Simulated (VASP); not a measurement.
An input for Quantum ESPRESSO's pw.x (written as the equivalent of a VASP run, and not itself run):

```
&CONTROL
  calculation = 'relax'
  pseudo_dir = './pseudo'
  outdir = './out'
  tprnfor = .true.
  tstress = .true.
  nstep = 40
  forc_conv_thr = 0.00039
/
&SYSTEM
  ibrav = 0
  nat = 3
  ntyp = 2
  ecutwfc = 70
  occupations = 'smearing'
  smearing = 'gaussian'
  degauss = 0.003675
  input_dft = 'pbe'
/
&ELECTRONS
  conv_thr = 7.3e-08
  electron_maxstep = 100
/
&IONS
/
ATOMIC_SPECIES
  Pb 207.200 Pb.upf
  I 126.904 I.upf
CELL_PARAMETERS angstrom
     2.3256000   -4.0280580    0.0000000
     2.3256000    4.0280580    0.0000000
     0.0000000    0.0000000    7.1196000
ATOMIC_POSITIONS crystal
  Pb   0.0195933  0.0320063  0.0000000
  I    0.3333330  0.6666670  0.2680000
  I    0.6666670  0.3333330  0.7320000
K_POINTS automatic
  4 4 3 0 0 0
```

### Question
Write the VASP files for the same calculation (PBE).

### Answer
This is not unique; one that fits is 
**INCAR**
```
SYSTEM = PbI2
PREC = Accurate
ENCUT = 400
EDIFF = 1E-6
NELM = 100
ALGO = Normal
LREAL = .FALSE.
LASPH = .TRUE.
ISMEAR = 0
SIGMA = 0.05
GGA = PE
LMAXMIX = 4
LWAVE = .FALSE.
LCHARG = .FALSE.
ISIF = 2
IBRION = 2
NSW = 40
EDIFFG = -0.01
```

File POSCAR:
```
PbI2
1
    2.3256000000    -4.0280580000     0.0000000000
    2.3256000000     4.0280580000     0.0000000000
    0.0000000000     0.0000000000     7.1196000000
Pb I
1 2
Direct
  0.0195933288   0.0320062584   0.0000000000
  0.3333330000   0.6666670000   0.2680000000
  0.6666670000   0.3333330000   0.7320000000
```

**KPOINTS**
```
Automatic mesh
0
Gamma
4 4 3
0 0 0
```

POTCAR, in this order: Pb_d I (PBE.64 set). Program: vasp_std.

The two are equivalent in intent, not identical: the potentials are each code's own (VASP's PAW set, PseudoDojo norm-conserving files in pw.x), so ENCUT and ecutwfc are chosen apart and not converted; conv_thr bounds pw.x's estimated SCF error, while EDIFF bounds the energy change between steps; forc_conv_thr acts on force components and is met together with etot_conv_thr.

The compound is PbI2 in the 1T layered structure. In the starting cell atoms are displaced from their ideal sites. This run relaxes the ions in a fixed cell.
